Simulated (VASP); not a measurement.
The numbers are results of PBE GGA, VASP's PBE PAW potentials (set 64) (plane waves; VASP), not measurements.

VASP input:

**INCAR**
```
SYSTEM = TlCl
PREC = Accurate; ENCUT = 400; LREAL = .False.
LASPH = .True.
EDIFF = 1E-7; NELM = 100; ALGO = Normal
LMAXMIX = 4
ISMEAR = -5
GGA = PE
ISIF = 2
LWAVE = .False.; LCHARG = .True.; LORBIT = 11
NEDOS = 601
```

File POSCAR:
```
TlCl
3.8928380
  0.9999998830   0.0000000000   0.0000000000
  0.0000000000   0.9999998830   0.0000000000
  0.0000000000   0.0000000000   0.9999998830
Tl Cl
1 1
direct
  0.0000000000   0.0000000000   0.0000000000
  0.5000000000   0.5000000000   0.5000000000
```

File KPOINTS:
```
Automatic mesh
0
Gamma
8 8 8
0 0 0
```

POTCAR, in this order: Tl_d Cl (PBE.64 set). Program: vasp_std.

The run wrote:

OUTCAR:
```
 ion  position               nearest neighbor table
   1  0.000  0.000  0.000-   2 3.37   2 3.37   2 3.37   2 3.37   2 3.37   2 3.37   2 3.37   2 3.37
  LATTYP: Found a simple cubic cell.
 ALAT       =     3.8928375446
 Subroutine PRICEL returns:
 Original cell was already a primitive cell.
 Subroutine GETGRP returns: Found 48 space group operations
The static configuration has the point symmetry O_h .
The dynamic configuration has the point symmetry O_h .
 Subroutine INISYM returns: Found 48 space group operations
 Subroutine IBZKPT returns following result:
 Found     35 irreducible k-points:

 Following reciprocal coordinates:
            Coordinates               Weight
  0.000000  0.000000  0.000000      1.000000
  0.125000  0.000000  0.000000      6.000000
  0.250000  0.000000  0.000000      6.000000
  0.375000  0.000000  0.000000      6.000000
  0.500000  0.000000  0.000000      3.000000
  0.125000  0.125000  0.000000     12.000000
  0.250000  0.125000  0.000000     24.000000
  0.375000  0.125000  0.000000     24.000000
  0.500000  0.125000  0.000000     12.000000
  0.250000  0.250000  0.000000     12.000000
...
```

**OSZICAR**
```
       N       E                     dE             d eps       ncg     rms          rms(c)
DAV:   1     0.858121830061E+02    0.85812E+02   -0.88511E+03  1068   0.101E+03
DAV:   2    -0.285200463709E+01   -0.88664E+02   -0.86587E+02  1202   0.225E+02
DAV:   3    -0.643786692078E+01   -0.35859E+01   -0.35799E+01  1082   0.421E+01
DAV:   4    -0.646280444808E+01   -0.24938E-01   -0.24936E-01  1208   0.429E+00
DAV:   5    -0.646314457810E+01   -0.34013E-03   -0.34013E-03  1130   0.476E-01    0.303E+00
DAV:   6    -0.604755049456E+01    0.41559E+00   -0.82447E-01  1112   0.524E+00    0.198E+00
DAV:   7    -0.601707873293E+01    0.30472E-01   -0.16975E-01  1042   0.209E+00    0.124E+00
DAV:   8    -0.601610325889E+01    0.97547E-03   -0.25108E-02  1058   0.120E+00    0.214E-01
DAV:   9    -0.601558599452E+01    0.51726E-03   -0.28058E-03  1186   0.294E-01    0.109E-01
DAV:  10    -0.601582548676E+01   -0.23949E-03   -0.57558E-04  1040   0.139E-01    0.350E-02
DAV:  11    -0.601582067553E+01    0.48112E-05   -0.23309E-05  1154   0.371E-02    0.108E-02
DAV:  12    -0.601582109857E+01   -0.42305E-06   -0.34897E-06  1104   0.144E-02    0.274E-03
DAV:  13    -0.601582134407E+01   -0.24549E-06   -0.63155E-07  1064   0.438E-03    0.198E-03
DAV:  14    -0.601582121464E+01    0.12943E-06   -0.10721E-07   658   0.218E-03    0.224E-04
DAV:  15    -0.601582121945E+01   -0.48090E-08   -0.10609E-08   520   0.710E-04
   1 F= -.60158212E+01 E0= -.60158212E+01  d E =0.000000E+00
```

OUTCAR:
```
------------------------ aborting loop because EDIFF is reached ----------------------------------------
  FORCE on cell =-STRESS in cart. coord.  units (eV):
  Direction    XX          YY          ZZ          XY          YZ          ZX
  --------------------------------------------------------------------------------------
  Total        0.0105576      0.0105576      0.0105576      0.0000000      0.0000000     -0.0000000
  in kB        0.2867335      0.2867335      0.2867335      0.0000000      0.0000000     -0.0000000
  external PRESSURE =       0.2867335 kB  Pullay stress =       0.0000000 kB
  volume of cell :       58.99
      direct lattice vectors                 reciprocal lattice vectors
     3.892837545  0.000000000  0.000000000     0.256882027  0.000000000  0.000000000
     0.000000000  3.892837545  0.000000000     0.000000000  0.256882027  0.000000000
     0.000000000  0.000000000  3.892837545     0.000000000  0.000000000  0.256882027
  FREE ENERGIE OF THE ION-ELECTRON SYSTEM (eV)
  ---------------------------------------------------
  free  energy   TOTEN  =        -6.0158212194 eV

  energy  without entropy=       -6.0158212194  energy(sigma->0) =       -6.01582122

 total charge

# of ion       s       p       d       tot
------------------------------------------
    1        1.315   0.110   9.668  11.093
    2        1.602   3.494   0.000   5.096
--------------------------------------------------
tot          2.917   3.604   9.668  16.189
```
(Selected blocks of OUTCAR.)

The structure was generated: TlCl was put into the CsCl type type (Pm-3m), which need not be its known phase. It was relaxed first, which changed the volume by +78 %.
